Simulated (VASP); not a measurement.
A convergence study with VASP on Sn (diamond): one setting is varied, all else stays as given below, so the limit is that of these other settings. Each run relaxes cell and ions from the cell shown. The basis is that of the starting cell, so low cut-offs carry a Pulay error.

```
CELL_PARAMETERS angstrom
      0.00000     3.24450     3.24450
      3.24450     0.00000     3.24450
      3.24450     3.24450     0.00000
ATOMIC_POSITIONS crystal
  Sn 0.00000 0.00000 0.00000
  Sn 0.25000 0.25000 0.25000
```

Level of theory: LDA (Ceperley-Alder, Perdew-Zunger), VASP's LDA PAW potentials (set 64) (plane waves; VASP 6.6.1). The tightest run used: 700 eV cut-off, 6×6×6 Γ-centred mesh, Gaussian smearing of 0.050 eV, potentials Sn_d.

Q: The settings run are ENCUT = 200; ENCUT = 250; ENCUT = 300; ENCUT = 350; ENCUT = 400; ENCUT = 450; ENCUT = 500; ENCUT = 600; ENCUT = 650; ENCUT = 700. From which on does the relaxed volume stay within 0.1 Å³/atom of the tightest run?

A: From ENCUT = 400 on: it is off by 0.034 there and by no more than 0.1 in any finer run, while ENCUT = 350 is off by 0.244.
| setting | relaxed volume (Å³/atom) | E (eV/atom) | plane waves | difference judged (Å³/atom) |
|---|---|---|---|---|
| ENCUT = 200 | 30.419 | -4.5132 | 447 | 3.577 |
| ENCUT = 250 | 33.878 | -4.4542 | 624 | 0.118 |
| ENCUT = 300 | 33.712 | -4.4541 | 821 | 0.283 |
| ENCUT = 350 | 33.752 | -4.4526 | 1032 | 0.244 |
| ENCUT = 400 | 33.961 | -4.4532 | 1258 | 0.034 |
| ENCUT = 450 | 33.999 | -4.4533 | 1492 | 0.004 |
| ENCUT = 500 | 33.964 | -4.4532 | 1759 | 0.031 |
| ENCUT = 600 | 33.991 | -4.4533 | 2301 | 0.005 |
| ENCUT = 650 | 33.999 | -4.4533 | 2637 | 0.004 |
| ENCUT = 700 | 33.996 | -4.4533 | 2894 | 0.000 |

Left out are rungs that failed or repeat a setting and relaxations that didn't move; long series are thinned to 24 rows.

The compound is Sn in the diamond structure, grey tin, stable below 13 °C.
